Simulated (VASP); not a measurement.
# Li (Im-3m) in VASP: notebook

Runs on Li. Level: PBE. Tasks: single point.

Program: VASP 6.6.1. These are calculated values, not measurements. Logs are shortened: lines on timing, memory, paths and dates and some standing lists are left out, and cuts for length are marked.

### Step 1. The crystal as given

It takes space group Im-3m (No. 229, cubic). The conventional cell has a = 3.431 Å, b = 3.431 Å, c = 3.431 Å, α = 90.00°, β = 90.00°, γ = 90.00°. Around Li (site symmetry m-3m) lie 8 Li at 2.97 Å.

### Step 2. Single point, PBE

File INCAR:

```
PREC = Accurate
ENCUT = 520
EDIFF = 1E-6
ISMEAR = -1
SIGMA = 0.1
LREAL = False
LASPH = True
NELM = 100
ALGO = Normal
ISIF = 2
LWAVE = False
LCHARG = False
GGA = PE
NBANDS = 8
```

File KPOINTS:

```
Automatic mesh
0
Gamma
  2 2 2
```

File POSCAR:

```
Li
1.0
   -1.7154150880      1.7154150880      1.7154150880
    1.7154150880     -1.7154150880      1.7154150880
    1.7154150880      1.7154150880     -1.7154150880
Li
1
Direct
    0.0000000000      0.0000000000      0.0000000000
```

Potentials or basis: VASP PAW PBE potentials, release 64 (Li_sv).

Started as:

```bash
$ cat potpaw_PBE.64/Li_sv/POTCAR > POTCAR
$ mpirun -np 1 vasp_std > vasp.out
```

OUTCAR:

```text
PREC = Accurate
   ENCUT = 520
   EDIFF = 1E-6
   ISMEAR = -1
   LREAL = False
   LASPH = True
   NELM = 100
   ISIF = 2
   GGA = PE

 ion  position               nearest neighbor table
   1  0.000  0.000  0.000-

  LATTYP: Found a body centered cubic cell.
 ALAT       =     3.4308301760

  Lattice vectors:

 A1 = (  -1.7154150880,   1.7154150880,   1.7154150880)
 A2 = (   1.7154150880,  -1.7154150880,   1.7154150880)
 A3 = (   1.7154150880,   1.7154150880,  -1.7154150880)

Analysis of symmetry for initial positions (statically):
=====================================================================
 Subroutine PRICEL returns:
 Original cell was already a primitive cell.

 Routine SETGRP: Setting up the symmetry group for a
 body centered cubic supercell.

 Subroutine GETGRP returns: Found 48 space group operations
 (whereof 48 operations were pure point group operations)
 out of a pool of 48 trial point group operations.

The static configuration has the point symmetry O_h .

Analysis of symmetry for dynamics (positions and initial velocities):
=====================================================================
 Subroutine PRICEL returns:
 Original cell was already a primitive cell.

 Routine SETGRP: Setting up the symmetry group for a
 body centered cubic supercell.

 Subroutine GETGRP returns: Found 48 space group operations
 (whereof 48 operations were pure point group operations)
 out of a pool of 48 trial point group operations.

The dynamic configuration has the point symmetry O_h .

 Subroutine INISYM returns: Found 48 space group operations
 (whereof 48 operations are pure point group operations),
 and found     1 'primitive' translations

----------------------------------------------------------------------------------------

                                     Primitive cell

  volume of cell :      20.1915

  direct lattice vectors                    reciprocal lattice vectors
    -1.715415088  1.715415088  1.715415088     0.000000000  0.291474643  0.291474643
     1.715415088 -1.715415088  1.715415088     0.291474643  0.000000000  0.291474643
     1.715415088  1.715415088 -1.715415088     0.291474643  0.291474643  0.000000000

  length of vectors
[... 55 lines left out ...]
   LASPH  =      T    aspherical Exc in radial PAW
   ENCUT  =  520.0 eV  38.22 Ry    6.18 a.u.   5.52  5.52  5.52*2*pi/ulx,y,z
   NELM   =    100;   NELMIN=  2; NELMDL= -5     # of ELM steps
   EDIFF  = 0.1E-05   stopping-criterion for ELM
   LREAL  =      F    real-space projection
   EDIFFG = 0.1E-04   stopping-criterion for IOM
   NSW    =      0    number of steps for IOM
   IBRION =     -1    ionic relax: 0-MD 1-quasi-New 2-CG
   NFREE  =      0    steps in history (QN), initial steepest desc. (CG)
   ISIF   =      2    stress and relaxation
   ISYM   =      2    0-nonsym 1-usesym 2-fastsym
   POTIM  = 0.5000    time-step for ionic-motion
   TEBEG  =    0.0;   TEEND  =   0.0 temperature during run
   PSTRESS=    0.0 pullay stress
   NELECT =       3.0000    total number of electrons
   NUPDOWN=      -1.0000    fix difference up-down
   EMIN   =  10.00;   EMAX   =-10.00  energy-range for DOS
   EFERMI =   0.00;   METHOD = LEGACY
   ISMEAR =    -1;   SIGMA  =   0.10  broadening in eV -4-tet -1-fermi 0-gaus
   EFERMI_NEDOS =   21; number of points for ismear=-14 and -15
   IALGO  =     38    algorithm
   IMIX   =      4    mixing-type and parameters
     AMIX     =   0.40;   BMIX     =  1.00
     AMIX_MAG =   1.60;   BMIX_MAG =  1.00
  volume/ion in A,a.u.               =      20.19       136.26
  Fermi-wavevector in a.u.,A,eV,Ry     =   0.867080  1.638544 10.229246  0.751828
  Thomas-Fermi vector in A             =   1.985563
   LORBIT       =      0    0 simple, 1 ext, 2 COOP (PROOUT), +10 PAW based schemes
   GGA     = PE    functional components
   LHFCALC =     F    Hartree Fock is set to
   AEXX    =    0.0000 exact exchange contribution
   IVDW    =     0    specifies the selected vdW correction
   LEPSILON=     F    determine dielectric tensor
   LRPA    =     F    only Hartree local field effects (RPA)
 non-spin polarized calculation
  energy-cutoff  :      520.00
  volume of cell :       20.19
 maximum number of plane-waves:       555
 NGX is ok and might be reduce to    24
   NGX = 11   NGY = 11   NGZ = 11

 number of electron       3.0000001 magnetization

 Free energy of the ion-electron system (eV)
  ---------------------------------------------------
  ext. energy  EPLUGINS =         0.00000000
  ---------------------------------------------------
  free energy    TOTEN  =        -1.33155047 eV

  energy without entropy =       -1.22757839  energy(sigma->0) =       -1.27956443

 E-fermi :   0.8992     XC(G=0):  -7.0462

 val. band max:        0.8992017392   @ k =   0.5000   0.0000   0.0000
 cond. band min:       3.9264820961   @ k =   0.5000   0.0000   0.0000
 fundamental gap:      3.0272803569
 Fermi energy:         0.8992017392

 k-point     1 :       0.0000    0.0000    0.0000
  band No.  band energies     occupation
      1     -45.9806      2.00000
      2      -2.9108      2.00000
      3      15.3162      0.00000
      4      15.3162      0.00000
      5      15.3162      0.00000
      6      20.0950      0.00000
      7      20.0950      0.00000
      8      20.0950      0.00000
[... 12 lines left out ...]
 k-point     3 :       0.5000    0.5000    0.5000
  band No.  band energies     occupation
      1     -45.9475      2.00000
      2       6.1985      0.00000
      3       6.1985      0.00000
      4       6.1985      0.00000
      5       8.4370      0.00000
      6       8.4370      0.00000
      7      14.3001      0.00000
      8      29.4878      0.00000

------------------------ aborting loop because EDIFF is reached ----------------------------------------

  FORCE on cell =-STRESS in cart. coord.  units (eV):
  Direction    XX          YY          ZZ          XY          YZ          ZX
  --------------------------------------------------------------------------------------
  -------------------------------------------------------------------------------------
  Total       -0.0104377     -0.0104377     -0.0104377      0.0000000      0.0000000      0.0000000
  in kB       -0.8282259     -0.8282259     -0.8282259      0.0000000      0.0000000      0.0000000
  external PRESSURE =      -0.8282259 kB  Pullay stress =       0.0000000 kB

 VOLUME and BASIS-vectors are now :
 -----------------------------------------------------------------------------
  energy-cutoff  :      520.00
  volume of cell :       20.19
      direct lattice vectors                 reciprocal lattice vectors
    -1.715415088  1.715415088  1.715415088     0.000000000  0.291474643  0.291474643
     1.715415088 -1.715415088  1.715415088     0.291474643  0.000000000  0.291474643
     1.715415088  1.715415088 -1.715415088     0.291474643  0.291474643  0.000000000

 POSITION                                       TOTAL-FORCE (eV/Angst)
 -----------------------------------------------------------------------------------
      0.00000      0.00000      0.00000         0.000000      0.000000     -0.000000
 -----------------------------------------------------------------------------------
    total drift:                               -0.000000     -0.000000      0.000000

  FREE ENERGIE OF THE ION-ELECTRON SYSTEM (eV)
  ---------------------------------------------------
  free  energy   TOTEN  =        -1.3315504695 eV

  energy  without entropy=       -1.2275783924  energy(sigma->0) =       -1.27956443
```

OSZICAR:

```text
N       E                     dE             d eps       ncg     rms          rms(c)
DAV:   1     0.900232164081E+00    0.90023E+00   -0.51030E+02    48   0.217E+02
DAV:   2    -0.127988464182E+01   -0.21801E+01   -0.21801E+01    64   0.376E+01
DAV:   3    -0.133744492405E+01   -0.57560E-01   -0.57560E-01    80   0.531E+00
DAV:   4    -0.133822029275E+01   -0.77537E-03   -0.77537E-03    72   0.589E-01
DAV:   5    -0.133822074898E+01   -0.45623E-06   -0.45630E-06    80   0.158E-02    0.107E+00
DAV:   6    -0.133426719015E+01    0.39536E-02   -0.93447E-04    64   0.221E-01    0.630E-01
DAV:   7    -0.133144834651E+01    0.28188E-02   -0.15655E-03    64   0.236E-01    0.138E-02
DAV:   8    -0.133153532344E+01   -0.86977E-04   -0.25189E-04    56   0.868E-02    0.852E-03
DAV:   9    -0.133155625861E+01   -0.20935E-04   -0.16682E-06    64   0.799E-03    0.238E-03
DAV:  10    -0.133154663812E+01    0.96205E-05   -0.16196E-07    40   0.276E-03    0.168E-03
DAV:  11    -0.133155025636E+01   -0.36182E-05   -0.55769E-08    24   0.185E-03    0.427E-04
DAV:  12    -0.133155046951E+01   -0.21316E-06   -0.80044E-09    24   0.690E-04
   1 F= -.13315505E+01 E0= -.12795644E+01  d E =-.103972E+00
```

stdout:

```text
POSCAR found type information on POSCAR Li
 POSCAR found :  1 types and       1 ions
 scaLAPACK will be used
 LDA part: xc-table for (Slater+PW92), standard interpolation
 POSCAR, INCAR and KPOINTS ok, starting setup
 FFT: planning ... GRIDC
 FFT: planning ... GRID_SOFT
 FFT: planning ... GRID
 WAVECAR not read
 entering main loop
```

Wall time 1.1 s (1 thread of AMD EPYC 9R45 (Zen 5), shared host); peak memory 0.09 GiB.

What came out:

```yaml
Free_energy: -1.3316 eV
Band_gap_on_the_k_mesh: none (metal or under the smearing width)
```

Levels at points of the mesh, in eV from the Fermi level:
```
           k point  band 1  band 2  band 3  band 4  band 5  band 6  band 7
(0.00, 0.00, 0.00)  -46.88   -3.81   14.42   14.42   14.42   19.20   19.20
(0.50, 0.00, 0.00)  -46.86    0.00    3.03   10.16   11.62   13.43   16.92
(0.50, 0.50, 0.50)  -46.85    5.30    5.30    5.30    7.54    7.54   13.40
```

Caveat: the k mesh is coarse (spacing up to 1.29 Å⁻¹), so the values aren't converged; the cutoff is under 1.25 times the usual one of these potentials, so pressure, stress and relaxed cells hold a basis-set (Pulay) error.

### Step 3. Single point, PBE

Edit INCAR of step 2 so:

```diff
@@ -2,3 +2,3 @@
 ENCUT = 520
-EDIFF = 1E-6
+EDIFF = 1E-7
 ISMEAR = -1
@@ -7,3 +7,3 @@
 LASPH = True
-NELM = 100
+NELM = 60
 ALGO = Normal
```

File KPOINTS:

```
regular mesh
0
Gamma
  3 3 3
```

POSCAR is that of step 2.

Potentials or basis: VASP PAW PBE potentials, release 64 (Li_sv).

Started as:

```bash
$ cat potpaw_PBE.64/Li_sv/POTCAR > POTCAR
$ mpirun -np 1 vasp_std > vasp.out
```

Run time: 1.1 s. Hardware: 1 thread of AMD EPYC 9R45 (Zen 5), shared host; peak memory 0.09 GiB.

The run converged. Its results:

* Free energy: -2.0809 eV
* Band gap on the k mesh: none (metal or under the smearing width)

Levels at points of the mesh, in eV from the Fermi level:
| k point | band 1 | band 2 | band 3 | band 4 | band 5 | band 6 |
| --- | --- | --- | --- | --- | --- | --- |
| (0.00, 0.00, 0.00) | -47.06 | -4.11 | 14.10 | 14.10 | 14.10 | 18.88 |

Caveat: the k mesh is coarse (spacing up to 0.86 Å⁻¹), so the values aren't converged; the cutoff is under 1.25 times the usual one of these potentials, so pressure, stress and relaxed cells hold a basis-set (Pulay) error.
